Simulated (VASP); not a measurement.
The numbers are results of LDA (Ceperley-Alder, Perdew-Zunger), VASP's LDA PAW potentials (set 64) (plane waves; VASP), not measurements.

The input files of a VASP run:

**INCAR**
```
SYSTEM  =  CeB2Ir3
PREC  =  Accurate; ENCUT  =  400; LREAL  =  .FALSE.
LASPH  =  .TRUE.
EDIFF  =  1E-6; NELM  =  100; ALGO  =  Normal
LMAXMIX  =  6
ISMEAR  =  -1; SIGMA  =  0.05
ISPIN  =  2
ISIF  =  2
LWAVE  =  .FALSE.; LCHARG  =  .FALSE.; LORBIT  =  11
```

File POSCAR:
```
CeB2Ir3
5.569130
  1.0000000000   0.0000000000   0.0000000000
 -0.5000000000   0.8660253936   0.0000000000
  0.0000000000   0.0000000000   0.5475415370
Ce B Ir
1 2 3
Cartesian
  0.0000000000   0.0000000000   0.0000000000
  0.5000005000   0.2886748425   0.0000000000
 -0.0000005000   0.5773505510   0.0000000000
  0.2500000000   0.4330126968   0.2737707685
 -0.2500000000   0.4330126968   0.2737707685
  0.5000000000   0.0000000000   0.2737707685
```

KPOINTS:
```
Automatic mesh
0
Gamma
4 4 6
0 0 0
```

POTCAR, in this order: Ce B Ir (LDA.64 set). Program: vasp_std. The INCAR's line for the spin-polarised start is left out here.

What VASP printed:

File OSZICAR:
```
       N       E                     dE             d eps       ncg     rms          rms(c)
DAV:   1     0.335159359567E+03    0.33516E+03   -0.16797E+04  1792   0.148E+03
DAV:   2     0.142240983002E+01   -0.33374E+03   -0.32142E+03  2024   0.390E+02
DAV:   3    -0.573963705217E+02   -0.58819E+02   -0.53881E+02  2828   0.138E+02
DAV:   4    -0.623017518760E+02   -0.49054E+01   -0.45689E+01  2588   0.392E+01
DAV:   5    -0.626595344756E+02   -0.35778E+00   -0.35108E+00  3348   0.932E+00    0.644E+02
DAV:   6    -0.666429243126E+02   -0.39834E+01   -0.21293E+02  3160   0.105E+02    0.333E+02
DAV:   7    -0.154763528500E+03   -0.88121E+02   -0.93654E+02  3432   0.109E+02    0.430E+03
DAV:   8    -0.106799333773E+03    0.47964E+02   -0.16138E+02  2448   0.795E+01    0.958E+02
DAV:   9    -0.553768630270E+02    0.51422E+02   -0.25208E+02  2956   0.148E+02    0.419E+02
DAV:  10    -0.598685732438E+02   -0.44917E+01   -0.33193E+01  2700   0.289E+01    0.452E+02
DAV:  11    -0.579747605749E+02    0.18938E+01   -0.32367E+00  2744   0.106E+01    0.533E+02
DAV:  12    -0.569386401734E+02    0.10361E+01   -0.14148E+00  2744   0.674E+00    0.626E+02
DAV:  13    -0.570955241799E+02   -0.15688E+00   -0.36706E+00  2656   0.858E+00    0.686E+02
DAV:  14    -0.567054338800E+02    0.39009E+00   -0.26152E+00  2676   0.894E+00    0.771E+02
DAV:  15    -0.567587539641E+02   -0.53320E-01   -0.26214E-01  2764   0.337E+00    0.593E+02
DAV:  16    -0.574469460816E+02   -0.68819E+00   -0.16597E+00  2592   0.890E+00    0.529E+01
DAV:  17    -0.581552603354E+02   -0.70831E+00   -0.63464E-01  2924   0.529E+00    0.160E+02
DAV:  18    -0.587418122753E+02   -0.58655E+00   -0.37529E-01  2960   0.382E+00    0.154E+02
DAV:  19    -0.585146039303E+02    0.22721E+00   -0.40163E-02  2824   0.147E+00    0.110E+02
DAV:  20    -0.578832000856E+02    0.63140E+00   -0.15891E-01  2544   0.308E+00    0.241E+01
DAV:  21    -0.574010370236E+02    0.48216E+00   -0.15426E-01  2600   0.263E+00    0.173E+01
DAV:  22    -0.571288876444E+02    0.27215E+00   -0.96007E-02  3280   0.185E+00    0.183E+01
DAV:  23    -0.568773032996E+02    0.25158E+00   -0.10376E-01  2564   0.211E+00    0.128E+01
DAV:  24    -0.568832483275E+02   -0.59450E-02   -0.82943E-03  3136   0.424E-01    0.126E+01
DAV:  25    -0.568737330087E+02    0.95153E-02   -0.90905E-04  2812   0.191E-01    0.140E+01
DAV:  26    -0.567895638306E+02    0.84169E-01   -0.19279E-02  2532   0.939E-01    0.128E+01
DAV:  27    -0.566147323377E+02    0.17483E+00   -0.29137E-01  2596   0.325E+00    0.225E+01
DAV:  28    -0.566162535213E+02   -0.15212E-02   -0.16061E-02  3120   0.534E-01    0.205E+01
DAV:  29    -0.566117804975E+02    0.44730E-02   -0.36203E-03  2604   0.359E-01    0.175E+01
DAV:  30    -0.566120621304E+02   -0.28163E-03   -0.23179E-04  3240   0.857E-02    0.174E+01
DAV:  31    -0.566113474052E+02    0.71473E-03   -0.16247E-02  2580   0.686E-01    0.193E+01
DAV:  32    -0.566113201797E+02    0.27226E-04   -0.39821E-04  3012   0.960E-02    0.190E+01
DAV:  33    -0.566115192257E+02   -0.19905E-03   -0.27782E-03  2696   0.284E-01    0.165E+01
DAV:  34    -0.566121160386E+02   -0.59681E-03   -0.23893E-04  3156   0.817E-02    0.163E+01
DAV:  35    -0.566146344666E+02   -0.25184E-02   -0.39548E-03  2728   0.264E-01    0.147E+01
DAV:  36    -0.566057144667E+02    0.89200E-02   -0.10414E-02  2876   0.464E-01    0.516E+00
DAV:  37    -0.566044969068E+02    0.12176E-02   -0.32247E-02  2624   0.896E-01    0.175E+01
DAV:  38    -0.566063133127E+02   -0.18164E-02   -0.70593E-03  2900   0.409E-01    0.192E+01
DAV:  39    -0.566006909885E+02    0.56223E-02   -0.83647E-03  2988   0.432E-01    0.180E+01
DAV:  40    -0.565997330507E+02    0.95794E-03   -0.50917E-03  2748   0.352E-01    0.174E+01
DAV:  41    -0.566023395630E+02   -0.26065E-02   -0.15962E-02  2556   0.711E-01    0.235E+01
DAV:  42    -0.566035671636E+02   -0.12276E-02   -0.21919E-03  2776   0.237E-01    0.270E+01
DAV:  43    -0.566038270494E+02   -0.25989E-03   -0.94162E-04  2584   0.180E-01    0.248E+01
DAV:  44    -0.566004898108E+02    0.33372E-02   -0.11393E-02  2532   0.618E-01    0.172E+01
DAV:  45    -0.566005922297E+02   -0.10242E-03   -0.43243E-04  2612   0.118E-01    0.164E+01
DAV:  46    -0.566001576170E+02    0.43461E-03   -0.12855E-03  2888   0.175E-01    0.160E+01
DAV:  47    -0.566000760858E+02    0.81531E-04   -0.31406E-04  2828   0.946E-02    0.148E+01
DAV:  48    -0.565998374183E+02    0.23867E-03   -0.68490E-03  2512   0.460E-01    0.764E+00
DAV:  49    -0.566003303030E+02   -0.49288E-03   -0.11865E-03  3020   0.180E-01    0.590E+00
DAV:  50    -0.566005132083E+02   -0.18291E-03   -0.15859E-04  2892   0.700E-02    0.523E+00
DAV:  51    -0.565998533187E+02    0.65989E-03   -0.15369E-03  2456   0.209E-01    0.446E+00
DAV:  52    -0.565995617974E+02    0.29152E-03   -0.74889E-04  2656   0.146E-01    0.487E+00
DAV:  53    -0.565997576707E+02   -0.19587E-03   -0.44434E-04  2560   0.127E-01    0.343E+00
DAV:  54    -0.566000246211E+02   -0.26695E-03   -0.29682E-04  2668   0.950E-02    0.210E+00
DAV:  55    -0.566001981231E+02   -0.17350E-03   -0.12734E-04  2672   0.588E-02    0.127E+00
DAV:  56    -0.565999066171E+02    0.29151E-03   -0.13274E-04  2552   0.656E-02    0.137E+00
DAV:  57    -0.565997577432E+02    0.14887E-03   -0.11101E-04  2688   0.453E-02    0.111E+00
DAV:  58    -0.565996201448E+02    0.13760E-03   -0.20183E-04  2676   0.603E-02    0.846E-01
DAV:  59    -0.565995893470E+02    0.30798E-04   -0.68216E-05  2888   0.337E-02    0.564E-01
DAV:  60    -0.565995837744E+02    0.55727E-05   -0.78952E-06  1996   0.126E-02    0.384E-01
DAV:  61    -0.565995912368E+02   -0.74624E-05   -0.13399E-05  2172   0.189E-02    0.466E-01
DAV:  62    -0.565995826094E+02    0.86274E-05   -0.39131E-06  1804   0.128E-02    0.233E-01
DAV:  63    -0.565995836276E+02   -0.10181E-05   -0.10341E-05  2008   0.151E-02    0.132E-01
DAV:  64    -0.565995872697E+02   -0.36421E-05   -0.22543E-06  1608   0.757E-03    0.102E-01
DAV:  65    -0.565995867632E+02    0.50651E-06   -0.77396E-07  1348   0.623E-03
   1 F= -.56599587E+02 E0= -.56575727E+02  d E =-.477189E-01  mag=     0.3142
```

**OUTCAR**
```
------------------------ aborting loop because EDIFF is reached ----------------------------------------
  FORCE on cell =-STRESS in cart. coord.  units (eV):
  Direction    XX          YY          ZZ          XY          YZ          ZX
  --------------------------------------------------------------------------------------
  Total       -5.7322794     -5.7322793     -2.7105841      0.0000000      0.0000000      0.0000000
  in kB     -112.1316389   -112.1316363    -53.0229287      0.0000000      0.0000000      0.0000000
  external PRESSURE =     -92.4287346 kB  Pullay stress =       0.0000000 kB
  volume of cell :       81.90
      direct lattice vectors                 reciprocal lattice vectors
     5.569130000  0.000000000  0.000000000     0.179561260  0.103669743  0.000000000
    -2.784565000  4.823008000  0.000000000     0.000000000  0.207339486  0.000000000
     0.000000000  0.000000000  3.049330000     0.000000000  0.000000000  0.327940892
 POSITION                                       TOTAL-FORCE (eV/Angst)
 -----------------------------------------------------------------------------------
      0.00000      0.00000      0.00000        -0.000000      0.000000      0.000000
      2.78457      1.60767      0.00000         0.000000      0.000000      0.000000
     -0.00000      3.21534      0.00000        -0.000000      0.000000     -0.000000
      1.39228      2.41150      1.52466         0.000000      0.000000      0.000000
     -1.39228      2.41150      1.52466        -0.000000      0.000000      0.000000
      2.78457      0.00000      1.52466        -0.000000      0.000000      0.000000
 -----------------------------------------------------------------------------------
    total drift:                                0.000000      0.000000      0.000000
  FREE ENERGIE OF THE ION-ELECTRON SYSTEM (eV)
  ---------------------------------------------------
  free  energy   TOTEN  =       -56.5995867632 eV

  energy  without entropy=      -56.5518678710  energy(sigma->0) =      -56.57572732

 total charge

# of ion       s       p       d       f       tot
--------------------------------------------------
    1        2.024   5.693   0.974   1.064   9.755
    2        0.678   1.110   0.000   0.000   1.788
    3        0.678   1.110   0.000   0.000   1.788
    4        0.681   0.742   7.154   0.000   8.577
    5        0.681   0.742   7.154   0.000   8.577
    6        0.681   0.742   7.154   0.000   8.577
--------------------------------------------------
tot          5.423  10.140  22.436   1.064  39.062

 magnetization (x)

# of ion       s       p       d       f       tot
--------------------------------------------------
    1        0.002  -0.001   0.035   0.274   0.310
    2        0.001   0.000   0.000   0.000   0.001
    3        0.001   0.000   0.000   0.000   0.001
    4       -0.000   0.001  -0.007   0.000  -0.007
    5       -0.000   0.001  -0.007   0.000  -0.007
    6       -0.000   0.001  -0.007   0.000  -0.007
--------------------------------------------------
tot          0.001   0.002   0.013   0.274   0.290
```
(Selected blocks of OUTCAR.)

At this cut-off the stress carries a Pulay error, which pulls relaxed volumes low.  The run has a spin-polarised start.

The structure comes from a computed database's CeB2Ir3 entry; how it stands against other phases isn't given here. The cell was not relaxed at this level. The k-mesh is coarse (spacing up to 0.34 per Å, 2π included), so the numbers may not be converged in it. The run is one of a series of settings (KPOINTS 4×4×6 Γ-centred mesh against the base run), some of them coarse on purpose.
